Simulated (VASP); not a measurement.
An input for the unnamed code (written as the equivalent of a VASP run, and not itself run):

Unnamed-code input:
```yaml
crystal:
  lattice:
    - [2.0650000, -3.5766850, 0.0000000]
    - [2.0650000, 3.5766850, 0.0000000]
    - [0.0000000, 0.0000000, 5.7900000]
  atoms:
    - { symbol: Mn, position: [0.0000000, 0.0000000, 0.5000000], spin: 3.6 }
    - { symbol: Mn, position: [0.0000000, 0.0000000, 0.0000000], spin: 3.6 }
    - { symbol: Sb, position: [0.3333330, 0.6666670, 0.2500000] }
    - { symbol: Sb, position: [0.6666670, 0.3333330, 0.7500000] }
kpoints:
  mp_grid: { grid: [8, 8, 5] }
hamiltonian:
  xc: pbe
  pseudopotentials: { kind: paw }
magnetization: { spin_polarized: true }
scf:
  occupations: { method: methfessel_paxton, width: 0.1 }
  max_iter: 100
output: { forces: true, stress: true, eigenvalues: true }
```

Q: Write the VASP files for the same calculation (PBE).

A: Several could match; the one computed here: 
**INCAR**
```
SYSTEM = MnSb
PREC = Accurate
ENCUT = 400
EDIFF = 1E-6
NELM = 100
ALGO = Normal
LREAL = .FALSE.
LASPH = .TRUE.
ISMEAR = 1
SIGMA = 0.1
GGA = PE
LMAXMIX = 4
ISPIN = 2
MAGMOM = 3.6 3.6 0.0 0.0
LORBIT = 10
LWAVE = .FALSE.
LCHARG = .FALSE.
ISIF = 2
```

KPOINTS:
```
Automatic mesh
0
Gamma
8 8 5
0 0 0
```

**POSCAR**
```
MnSb
1
    2.0650000000    -3.5766850000     0.0000000000
    2.0650000000     3.5766850000     0.0000000000
    0.0000000000     0.0000000000     5.7900000000
Mn Sb
2 2
Direct
  0.0000000000   0.0000000000   0.5000000000
  0.0000000000   0.0000000000   0.0000000000
  0.3333330000   0.6666670000   0.2500000000
  0.6666670000   0.3333330000   0.7500000000
```

POTCAR, in this order: Mn_pv Sb (PBE.64 set). Program: vasp_std.

The two are equivalent in intent, not identical: each code has its own PAW files, so the cut-off isn't converted (ENCUT is set for VASP's; basis.ecutwfc is left out, and the unnamed code then takes the one that its files recommend); the unnamed code stops its SCF on the density residual and VASP on the energy change (EDIFF).

The compound is MnSb in the NiAs type structure. The cell was not relaxed at this level.
